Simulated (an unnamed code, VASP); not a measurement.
## One calculation of SnBi3O3, two programs

```xyz
7
Lattice="5.4994 0.0000 0.0000 0.0000 5.4994 0.0000 0.0000 0.0000 5.4994" Properties=species:S:1:pos:R:3 pbc="T T T"
Sn    0.0000    0.0000    0.0000
Bi    0.0000    2.7497    0.0000
Bi    0.0000    0.0000    2.7497
Bi    2.7497    0.0000    0.0000
O     2.7497    2.7497    0.0000
O     0.0000    2.7497    2.7497
O     2.7497    0.0000    2.7497
```

Change from the starting cell: species swapped into the Ca3PCl3 type (Pm-3m, No. 221).

Alike in both runs: functional PBE; k mesh 8 × 8 × 8; occupations gaussian, width 0.1 eV; no spin polarisation.

The unnamed code relaxed the structure, and its values are those at the end. VASP's run is a single point on that final structure, the one shown.

|  | VASP | unnamed code |
| --- | --- | --- |
| version | VASP 6.6.1 | unnamed code |
| potentials or method | VASP PAW PBE potentials, release 64 (Sn_d, Bi_d, O) | scalar-relativistic, plane waves, PAW |
| plane-wave cutoff (eV) | 520 | 420 |
| valence electrons in the cell | 77 | 77 |

```tsv
	VASP	unnamed code	unnamed code less VASP
gap on the k mesh at the Fermi level (eV)	none	none	-
pressure (GPa)	-0.1	0.0	+0.09
```

A gap of «none» marks a metal or a gap that the smearing closes.

Caveats: spin-orbit coupling is left out, which moves the levels of the heavy elements; an odd number of electrons without spin polarisation forces a metal; a magnetic or distorted state may lie lower.

How long it took:

|  | unnamed code | VASP |
| --- | --- | --- |
| wall time | 79 s | not given |
| run on | 1 thread | 1 core |
| processor | Arm Neoverse V1 | Intel Xeon Platinum 8175M (Skylake/Cascade Lake) |
| launch command | `dft run input.yaml --threads 1 --pin off --max-ram 2048MiB --backend cpu --events-out ev --progress --plain --runs-dir out` | `mpirun -np 1 vasp_std > vasp.out` |

Each time is that of a single run on a shared host, so it is rough. The unnamed code's time covers its whole relaxation, of 4 steps. The unnamed code was a development build. These times show the scale of the cost.
